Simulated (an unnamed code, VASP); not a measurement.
# Hf2CF2 in two plane-wave programs, part 2 of 3

Wanted: the spread between two codes on one cell, functional and k mesh. The cell is taken from a series of runs on this material, whose earlier steps may have relaxed, scaled, displaced or heated it; both programs get it as it stands.

VASP 6.6.1 and the unnamed code.

So far: Set-up; VASP: zone-centre phonons, PBEsol.

## Step 2: VASP: zone-centre phonons, PBEsol (continued)

Level of this step: PBEsol; plane waves and PAW (C, Hf_pv, F) (VASP).

Parts of OUTCAR (step 2):

```text
ion  position               nearest neighbor table
   1  0.000  0.000  0.301-   2 2.22   3 2.22   3 2.22   2 2.22   3 2.22   2 2.22
   2  0.333  0.667  0.337-   1 2.22   1 2.22   1 2.22   4 2.29   4 2.29   4 2.29   3 3.04   3 3.04
                             3 3.04
   3  0.667  0.333  0.265-   1 2.22   1 2.22   1 2.22   5 2.29   5 2.29   5 2.29   2 3.04   2 3.04
                             2 3.04
   4  0.667  0.333  0.377-   2 2.29   2 2.29   2 2.29
   5  0.333  0.667  0.225-   3 2.29   3 2.29   3 2.29

  LATTYP: Found a hexagonal cell.
 ALAT       =     3.2340904496
 C/A-ratio  =    10.2656374388

 Subroutine GETGRP returns: Found 12 space group operations
 (whereof  6 operations were pure point group operations)

The static configuration has the point symmetry C_3v.
 The point group associated with its full space group is D_3d.

 Found     19 irreducible k-points:

   k-points           NKPTS =     19   k-points in BZ     NKDIM =     19   number of bands    NBANDS=     25

   dimension x,y,z NGX =    28 NGY =   28 NGZ =  270
   dimension x,y,z NGXF=    56 NGYF=   56 NGZF=  540

   ENCUT  =  600.0 eV  44.10 Ry    6.64 a.u.   6.46  6.46 66.31*2*pi/ulx,y,z

   NELECT =      38.0000    total number of electrons

 k-points in reciprocal lattice and weights: Automatic mesh
   0.00000000  0.00000000  0.00000000       0.007
   0.08333333  0.00000000  0.00000000       0.042
   0.16666667  0.00000000  0.00000000       0.042
   0.25000000  0.00000000  0.00000000       0.042
   0.33333333  0.00000000  0.00000000       0.042
   0.41666667  0.00000000  0.00000000       0.042
   0.50000000  0.00000000  0.00000000       0.021
   0.08333333  0.08333333  0.00000000       0.042
   0.16666667  0.08333333  0.00000000       0.083
[...]
0.33333333  0.25000000  0.00000000       0.083
   0.33333333  0.33333333  0.00000000       0.014

 average (electrostatic) potential at core
       1 -56.3176       2 -44.2120       3 -44.2120       4 -83.7311       5 -83.7311

  Total       -0.6526837     -0.6526837     -0.7390387     -0.0000000     -0.0000000      0.0000000
  in kB       -3.4772849     -3.4772849     -3.9373563     -0.0000000     -0.0000000      0.0000000
  external PRESSURE =      -3.6306421 kB  Pullay stress =       0.0000000 kB

  energy-cutoff  :      600.00
  volume of cell :      300.73
      direct lattice vectors                 reciprocal lattice vectors
     3.234090450  0.000000000  0.000000000     0.309205947  0.178520137  0.000000000
    -1.617045225  2.800804488  0.000000000     0.000000000  0.357040273  0.000000000
     0.000000000  0.000000000 33.200000000     0.000000000  0.000000000  0.030120482

 POSITION                                       TOTAL-FORCE (eV/Angst)
 -----------------------------------------------------------------------------------
      0.00000      0.00000     10.00000         0.000000     -0.000000     -0.000000
     -0.00000      1.86720     11.19727        -0.000000      0.000000      0.025720
      1.61705      0.93360      8.80273         0.000000     -0.000000     -0.025720
      1.61705      0.93360     12.52878        -0.000000      0.000000     -0.134054
     -0.00000      1.86720      7.47122         0.000000     -0.000000      0.134054
 -----------------------------------------------------------------------------------
    total drift:                                0.000000      0.000000     -0.000003

 Eigenvectors and eigenvalues of the dynamical matrix
 ----------------------------------------------------

   1 f  =   20.709816 THz   130.123611 2PiTHz  690.805102 cm-1    85.648878 meV
             X         Y         Z           dx          dy          dz
      0.000000  0.000000 10.000000    -0.000006    0.984936    0.000000
     -0.000000  1.867203 11.197273     0.000001   -0.119885    0.000000
      1.617045  0.933601  8.802727     0.000001   -0.119885    0.000000
      1.617045  0.933601 12.528779     0.000000   -0.024052    0.000000
     -0.000000  1.867203  7.471221     0.000000   -0.024052    0.000000

   2 f  =   20.709816 THz   130.123611 2PiTHz  690.805102 cm-1    85.648878 meV
             X         Y         Z           dx          dy          dz
      0.000000  0.000000 10.000000    -0.984936   -0.000006    0.000000
     -0.000000  1.867203 11.197273     0.119885    0.000001    0.000000
      1.617045  0.933601  8.802727     0.119885    0.000001   -0.000000
      1.617045  0.933601 12.528779     0.024052    0.000000   -0.000000
     -0.000000  1.867203  7.471221     0.024052    0.000000   -0.000000

   3 f  =   18.638139 THz   117.106884 2PiTHz  621.701413 cm-1    77.081117 meV
             X         Y         Z           dx          dy          dz
      0.000000  0.000000 10.000000    -0.000000   -0.000000    0.981135
     -0.000000  1.867203 11.197273     0.000000    0.000000   -0.134741
      1.617045  0.933601  8.802727     0.000000    0.000000   -0.134741
      1.617045  0.933601 12.528779     0.000000    0.000000    0.023054
     -0.000000  1.867203  7.471221    -0.000000   -0.000000    0.023054

   4 f  =   11.820883 THz    74.272800 2PiTHz  394.302221 cm-1    48.887223 meV
             X         Y         Z           dx          dy          dz
      0.000000  0.000000 10.000000    -0.000000    0.000000    0.088760
     -0.000000  1.867203 11.197273     0.000000   -0.000000    0.208031
      1.617045  0.933601  8.802727     0.000000   -0.000000    0.208031
      1.617045  0.933601 12.528779    -0.000000    0.000000   -0.672892
     -0.000000  1.867203  7.471221    -0.000000   -0.000000   -0.672892

   5 f  =   11.658073 THz    73.249831 2PiTHz  388.871445 cm-1    48.213893 meV
             X         Y         Z           dx          dy          dz
      0.000000  0.000000 10.000000    -0.000000    0.000000    0.000000
     -0.000000  1.867203 11.197273     0.000000   -0.000000    0.255297
      1.617045  0.933601  8.802727     0.000000   -0.000000   -0.255297
      1.617045  0.933601 12.528779    -0.000000    0.000000   -0.659411
     -0.000000  1.867203  7.471221     0.000000    0.000000    0.659411

   6 f  =    6.551435 THz    41.163879 2PiTHz  218.532343 cm-1    27.094545 meV
             X         Y         Z           dx          dy          dz
      0.000000  0.000000 10.000000     0.000003   -0.020168    0.000000
     -0.000000  1.867203 11.197273     0.000032   -0.217787    0.000000
      1.617045  0.933601  8.802727     0.000032   -0.217787   -0.000000
      1.617045  0.933601 12.528779    -0.000099    0.672581   -0.000000
     -0.000000  1.867203  7.471221    -0.000099    0.672581   -0.000000

   7 f  =    6.551435 THz    41.163879 2PiTHz  218.532343 cm-1    27.094545 meV
             X         Y         Z           dx          dy          dz
      0.000000  0.000000 10.000000     0.020168    0.000003   -0.000000
     -0.000000  1.867203 11.197273     0.217787    0.000032   -0.000000
      1.617045  0.933601  8.802727     0.217787    0.000032    0.000000
      1.617045  0.933601 12.528779    -0.672581   -0.000099   -0.000000
     -0.000000  1.867203  7.471221    -0.672581   -0.000099    0.000000

   8 f  =    6.269704 THz    39.393715 2PiTHz  209.134831 cm-1    25.929403 meV
             X         Y         Z           dx          dy          dz
      0.000000  0.000000 10.000000     0.000000   -0.000000   -0.000000
     -0.000000  1.867203 11.197273     0.000010    0.151053   -0.000000
      1.617045  0.933601  8.802727    -0.000010   -0.151053   -0.000000
      1.617045  0.933601 12.528779    -0.000046   -0.690784   -0.000000
     -0.000000  1.867203  7.471221     0.000046    0.690784   -0.000000

   9 f  =    6.269704 THz    39.393715 2PiTHz  209.134831 cm-1    25.929403 meV
             X         Y         Z           dx          dy          dz
      0.000000  0.000000 10.000000     0.000000    0.000000    0.000000
     -0.000000  1.867203 11.197273     0.151053   -0.000010    0.000000
      1.617045  0.933601  8.802727    -0.151053    0.000010   -0.000000
      1.617045  0.933601 12.528779    -0.690784    0.000046    0.000000
     -0.000000  1.867203  7.471221     0.690784   -0.000046   -0.000000

  10 f  =    5.606210 THz    35.224859 2PiTHz  187.003048 cm-1    23.185413 meV
             X         Y         Z           dx          dy          dz
      0.000000  0.000000 10.000000    -0.000000    0.000000    0.000000
     -0.000000  1.867203 11.197273     0.000000    0.000000    0.659411
      1.617045  0.933601  8.802727     0.000000    0.000000   -0.659411
      1.617045  0.933601 12.528779     0.000000   -0.000000    0.255297
     -0.000000  1.867203  7.471221    -0.000000   -0.000000   -0.255297

  11 f  =    3.991742 THz    25.080853 2PiTHz  133.150170 cm-1    16.508510 meV
             X         Y         Z           dx          dy          dz
      0.000000  0.000000 10.000000    -0.000000   -0.000000    0.000000
     -0.000000  1.867203 11.197273     0.000392   -0.690784   -0.000000
      1.617045  0.933601  8.802727    -0.000392    0.690784    0.000000
      1.617045  0.933601 12.528779     0.000086   -0.151053    0.000000
     -0.000000  1.867203  7.471221    -0.000086    0.151053   -0.000000

  12 f  =    3.991742 THz    25.080853 2PiTHz  133.150170 cm-1    16.508510 meV
             X         Y         Z           dx          dy          dz
      0.000000  0.000000 10.000000    -0.000000    0.000000   -0.000000
     -0.000000  1.867203 11.197273    -0.690784   -0.000392   -0.000000
      1.617045  0.933601  8.802727     0.690784    0.000392    0.000000
      1.617045  0.933601 12.528779    -0.151053   -0.000086   -0.000000
     -0.000000  1.867203  7.471221     0.151053    0.000086    0.000000

  13 f/i=    0.000939 THz     0.005900 2PiTHz    0.031324 cm-1     0.003884 meV
             X         Y         Z           dx          dy          dz
      0.000000  0.000000 10.000000    -0.000000    0.000000   -0.171741
     -0.000000  1.867203 11.197273    -0.000000    0.000000   -0.662245
      1.617045  0.933601  8.802727    -0.000000    0.000000   -0.662245
      1.617045  0.933601 12.528779    -0.000000    0.000000   -0.216066
     -0.000000  1.867203  7.471221    -0.000000    0.000000   -0.216066

  14 f/i=    0.008477 THz     0.053261 2PiTHz    0.282756 cm-1     0.035057 meV
             X         Y         Z           dx          dy          dz
      0.000000  0.000000 10.000000    -0.162262   -0.056268   -0.000000
     -0.000000  1.867203 11.197273    -0.625427   -0.216883   -0.000000
      1.617045  0.933601  8.802727    -0.625427   -0.216883   -0.000000
      1.617045  0.933601 12.528779    -0.204951   -0.071072   -0.000000
     -0.000000  1.867203  7.471221    -0.204951   -0.071072   -0.000000

  15 f/i=    0.008477 THz     0.053261 2PiTHz    0.282756 cm-1     0.035057 meV
             X         Y         Z           dx          dy          dz
      0.000000  0.000000 10.000000    -0.056268    0.162262    0.000000
     -0.000000  1.867203 11.197273    -0.216883    0.625427    0.000000
      1.617045  0.933601  8.802727    -0.216883    0.625427    0.000000
      1.617045  0.933601 12.528779    -0.071072    0.204951    0.000000
     -0.000000  1.867203  7.471221    -0.071072    0.204951    0.000000

 ELASTIC MODULI CONTR FROM IONIC RELAXATION (kBar)
 Direction    XX          YY          ZZ          XY          YZ          ZX
 --------------------------------------------------------------------------------
 XX        -135.3721    -67.8333   -250.4776      0.0000    105.5324     -0.0000
 YY         -67.8333   -135.3721   -250.4776     -0.0000   -105.5324      0.0000
 ZZ        -250.4776   -250.4776   -618.3905     -0.0000     -0.0000      0.0000
 XY           0.0000     -0.0000     -0.0000    -33.7694     -0.0000    102.8849
 YZ         105.5324   -105.5324     -0.0000     -0.0000   -330.3168      0.0000
 ZX          -0.0000      0.0000      0.0000    102.8849      0.0000   -318.0561
 --------------------------------------------------------------------------------
```

Energies printed during the response cycles are not total energies of the cell. Harder data sets than Hf_pv exist (the GW ones), and pressures, volumes and forces can shift noticeably with them. The PAW data sets were made with PBE, which is usual practice but a small mismatch for other functionals.

[end of part 2 of 3]

[Lines on the potential files, build, host, timing and source positions are cut from VASP's logs without a mark.]

[Logs are printed without paths, hosts, clocks, repeated set-up lines and the standing remarks that a program may print on its own settings, such as how far it seeks lower states.]

[Hosts, paths, dates, database ids (printed as entryN), source tags and the programs' standing remarks are cut or masked in the printed files.]

[VASP runs that did not converge can be left out without a line of their own.]
